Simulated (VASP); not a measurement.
A periodic (001) film of ZnS (zinc blende) under biaxial in-plane strain, normal axis and ions relaxed with PBEsol. Gaps from PBEsol in VASP (PAW), over mesh and path in the film cell's folded zone.

```csv
strain (%),gap (eV)
-1,2.091
+0,2.079
+1,2.000
```

### Question
Take the slope on the side of compression and predict the gap at -3 %.

### Answer
The slope is -0.012 eV per cent, which gives 2.079 + (-0.012)(-3) = 2.12 eV. The run gave 2.09 eV, -0.02 eV from the line.

The compound is ZnS in the zinc blende structure.
